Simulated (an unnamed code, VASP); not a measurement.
# Cross-check of C between VASP and the unnamed code, part 2 of 2

Aim: how closely do two programs agree when they are given the same cell, functional and k mesh? Of the first pair: The structure shown is frame 35 of the unnamed code's trajectory.

VASP 6.6.1 and the unnamed code.

So far. Step 6 (VASP: single point, PBE, pair 2): The run ends at a pressure of 0.03 GPa, with forces up to 6.0 eV/Å.

### Step 7. Differences

Forces on 10 of the 160 atoms, those with the largest forces and the largest differences (eV/Å; atoms numbered as in POSCAR):

| atom | unnamed code x, y, z | VASP x, y, z |
| --- | --- | --- |
| C2 | -3.357, 2.376, -0.704 | -3.450, 2.373, -0.700 |
| C22 | 1.965, -3.180, -2.227 | 2.001, -3.253, -2.266 |
| C36 | -3.532, 0.931, 3.396 | -3.561, 0.931, 3.396 |
| C41 | 1.821, 2.069, 4.175 | 1.814, 2.065, 4.193 |
| C95 | -2.621, 0.702, -3.850 | -2.677, 0.711, -3.882 |
| C99 | 3.724, -4.053, -0.566 | 3.740, -4.080, -0.580 |
| C130 | 1.921, 0.903, 4.796 | 1.924, 0.905, 4.783 |
| C131 | -2.751, -1.031, -3.796 | -2.795, -1.041, -3.823 |
| C146 | -0.274, 2.189, 3.121 | -0.246, 2.244, 3.172 |
| C150 | -5.353, -1.506, -2.063 | -5.383, -1.486, -2.073 |

The forces differ by 19 meV/Å r.m.s., which is 1.2 % of the r.m.s. force of 1.566 eV/Å (both taken over all components).

### Step 8. The unnamed code: dynamics, PBE

One frame of this run of dynamics is then solved in both programs, so the motion causes no difference.

The structure compared here is frame 104 of the unnamed code's trajectory.

This is the run of step 2 again, met here at its other cell.

### Step 9. VASP: single point, PBE, pair 3

The same cell, functional, mesh and smearing now go to VASP, with its own data sets.

Input file INCAR:

```
SYSTEM = C
PREC = Accurate
ENCUT = 520
EDIFF = 1E-06
NELM = 120
ISMEAR = -1
SIGMA = 0.025
LREAL = Auto
ALGO = Normal
GGA = PE
NBANDS = 432
LORBIT = 11
LWAVE = .FALSE.
LCHARG = .FALSE.
ISIF = 2
LASPH = .TRUE.
GGA_COMPAT = .FALSE.
```

Input file POSCAR:

```
C
1.0
   10.8607000000      0.0000000000      0.0000000000
    0.0000000000     10.8607000000      0.0000000000
    0.0000000000      0.0000000000     10.8607000000
C
160
Direct
    0.7247322917      0.6614674929      0.1932840425
    0.8296702791      0.0720211404      0.7996998352
    0.1626874879      0.1409025201      0.8979163406
    0.6212306757      0.2778826411      0.4628799249
    0.1825112562      0.2520831991      0.6800114173
    0.3712559964      0.8520813576      0.0374101117
    0.5987735597      0.6283664957      0.6362112939
    0.2407211322      0.7382765383      0.2761700443
    0.4584695277      0.6704540223      0.3218208771
    0.1583691659      0.0866518733      0.1223033506
    0.4662682884      0.5994457079      0.6657489849
    0.5924295856      0.1038975388      0.9853048146
    0.7316747539      0.9731048643      0.5552128316
    0.6033865220      0.7859806458      0.4958336019
    0.6566519653      0.8782122699      0.0442604989
    0.9565497620      0.5488688574      0.7438286667
    0.9501229203      0.0661743718      0.5592917584
    0.8007126612      0.1093483845      0.3821761028
    0.7968362997      0.3463773053      0.7753643872
    0.1298074710      0.4411962397      0.5715101237
    0.3989337704      0.8033368015      0.5790142440
    0.9144622354      0.9651587835      0.7664423103
    0.4758901360      0.7499332456      0.9876158995
    0.4722163396      0.9843656486      0.7594077730
    0.1379284945      0.1527065475      0.4770871122
    0.5150496745      0.3298129955      0.9967497491
    0.1726868434      0.3148139623      0.2402607567
    0.3309731417      0.0094653199      0.7811927408
    0.5597613414      0.2838030698      0.1283434769
    0.5287044113      0.0356330623      0.6632077122
[... 124 atom lines left out ...]
    0.3707495834      0.3046764941      0.9779572219
    0.6911156739      0.3639452337      0.8466120968
    0.2378391816      0.8530389386      0.0109753515
    0.1971051590      0.1046801772      0.3578590699
    0.8039721197      0.3069415415      0.5651201120
    0.2501772446      0.9675987736      0.6831143481
```

Input file KPOINTS:

```
Automatic mesh
0
Gamma
1 1 1
0 0 0
```

The projector-augmented-wave data sets are C (PBE family, release 64).

The run is started by

```bash
$ export OMP_NUM_THREADS=3
$ mpirun -np 1 vasp_gam
```

The program printed:

```text
[... set-up lines as in an earlier step ...]
 entering main loop
       N       E                     dE             d eps       ncg     rms          rms(c)
DAV:   1     0.439079688198E+04    0.43908E+04   -0.37693E+05   864   0.149E+03
DAV:   2    -0.966846833305E+03   -0.53576E+04   -0.50349E+04  1112   0.340E+02
DAV:   3    -0.138175410398E+04   -0.41491E+03   -0.40116E+03  1032   0.928E+01
DAV:   4    -0.139349213862E+04   -0.11738E+02   -0.11616E+02  1032   0.165E+01
[...]
DAV:  19    -0.132171595991E+04   -0.36615E-05   -0.11081E-05   968   0.608E-03    0.682E-03
DAV:  20    -0.132171596182E+04   -0.19146E-05   -0.47142E-06   920   0.373E-03    0.309E-03
DAV:  21    -0.132171596194E+04   -0.12077E-06   -0.78241E-07   544   0.172E-03
   1 F= -.13217160E+04 E0= -.13216678E+04  d E =-.962735E-01
```

OUTCAR, selected parts (step 9):

```text
  FREE ENERGIE OF THE ION-ELECTRON SYSTEM (eV)
  ---------------------------------------------------
  free  energy   TOTEN  =     -1321.7159619442 eV

  energy  without entropy=    -1321.6196884868  energy(sigma->0) =    -1321.66782522
```

The run ends at a pressure of -1.46 GPa, with forces up to 6.0 eV/Å.

### Step 10. Differences

Forces on 10 of the 160 atoms, those with the largest forces and the largest differences (eV/Å; atoms numbered as in POSCAR):

| atom | unnamed code x, y, z | VASP x, y, z |
| --- | --- | --- |
| C13 | -0.611, 2.757, 3.160 | -0.611, 2.728, 3.142 |
| C48 | -1.771, -2.831, -0.621 | -1.792, -2.877, -0.669 |
| C51 | -0.949, -3.725, 1.736 | -0.945, -3.733, 1.737 |
| C53 | -1.164, 1.136, 1.334 | -1.199, 1.172, 1.379 |
| C71 | -1.696, 4.053, 0.019 | -1.702, 4.081, 0.027 |
| C88 | 1.863, -0.174, 1.605 | 1.909, -0.211, 1.621 |
| C89 | 2.567, 0.123, -2.981 | 2.557, 0.126, -2.958 |
| C108 | -0.139, -3.799, -1.440 | -0.170, -3.791, -1.436 |
| C136 | 2.560, -5.110, -1.701 | 2.570, -5.122, -1.708 |
| C148 | -1.432, 1.240, -3.545 | -1.435, 1.259, -3.554 |

The forces differ by 17 meV/Å r.m.s., which is 1.2 % of the r.m.s. force of 1.394 eV/Å (both taken over all components).

### Step 11. Results

```
r.m.s. force difference (single point, PBE, pair 1) : 1.1 % of the r.m.s. force
r.m.s. force difference (single point, PBE, pair 2) : 1.2 % of the r.m.s. force
r.m.s. force difference (single point, PBE, pair 3) : 1.2 % of the r.m.s. force
```

**Reading.** The r.m.s. force difference is 1.2 % of the r.m.s. force (single point, PBE, pair 3), within the 3 % picked in this series as the mark of a large difference. How closely two codes agree says nothing of how well the functional describes the real material.

[Lines on the potential files, build, host, timing and source positions are cut from VASP's logs without a mark.]

[Logs are printed without paths, hosts, clocks, repeated set-up lines and the standing remarks that a program may print on its own settings, such as how far it seeks lower states.]

[Hosts, paths, dates, database ids (printed as entryN), source tags and the programs' standing remarks are cut or masked in the printed files.]

[VASP runs that did not converge can be left out without a line of their own.]
